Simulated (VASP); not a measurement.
# CH₂BrF: constrained molecular dynamics against held coordinates

CH₂BrF, molecule in box, 5 atoms in the cell. PBE, constrained or biased molecular dynamics; PAW potentials F, C, Br, H (PBE set).

| Held coordinates | MD steps done | Largest error of a constraint | Time (s) |
|---|---|---|---|
| R 2 4 | 40 | 0.00000500 | 88 |
| R 2 1 | 40 | 0.00000490 | 77 |
| A 4 2 1 | 40 | 0.00000500 | 77 |
| M 2 4 1 | 40 | 0.00000500 | 78 |
| P 2 4 2 1 | 40 | 0.00000500 | 77 |
| W 2 4 1.31 9 14 | 40 | 0.00000490 | 82 |
| cX 2 | 40 | 0.00000500 | 77 |
| X 4 | 40 | 0.00000500 | 73 |
| difference of two bonds | 40 | 0.00000490 | 74 |
| norm of two bonds | 40 | 0.00000490 | 76 |
| coordination number | 40 | 0.00000480 | 71 |

Limits: the run is only 0.04 ps long, so its averages are rough.

## Input of the first row

INCAR:
```
PREC = Normal
EDIFF = 1E-5
LREAL = False
ALGO = Normal
NELMIN = 4
ISYM = 0
LWAVE = False
LCHARG = False
IBRION = 0
ISIF = 2
TEBEG = 300
POTIM = 1.0
RANDOM_SEED = 906849 0 0
ENCUT = 400
ISMEAR = 0
SIGMA = 0.02
MDALGO = 2
SMASS = 0
LBLUEOUT = True
NSW = 40
```

KPOINTS:
```
k-points
0
Gamma
  1 1 1
```

ICONST:
```
R 2 4 0
R 2 1 7
A 4 2 1 7
M 2 4 1 7
P 2 4 2 1 7
W 2 4 1.31 9 14 7
cX 2 7
X 4 7
```

POSCAR:
```
H2CBrF
1.0
    8.5000000000      0.0000000000      0.0000000000
    0.0000000000      8.0000000000      0.0000000000
    0.0000000000      0.0000000000      8.0000000000
F C Br H
1 1 1 2
Direct
    0.6241764800      0.6177687500      0.5066624900
    0.5610117700      0.4630937500      0.4958625000
    0.3616117600      0.4698687400      0.3793875000
    0.6383882400      0.3822312500      0.4237375000
    0.5375176500      0.4149937500      0.6206125000
```

Commands:
```
cat potpaw_PBE.64/F/POTCAR potpaw_PBE.64/C/POTCAR potpaw_PBE.64/Br/POTCAR potpaw_PBE.64/H/POTCAR > POTCAR
mpirun -np 1 vasp_gam > vasp.out
```

ICONST of row 11:
```
R 2 4 0
R 2 1 0
D 1.3 1.3 0
```

VASP 6.6.1 took 88 s on 1 core (Intel Xeon Platinum 8488C (Sapphire Rapids)), a shared host.
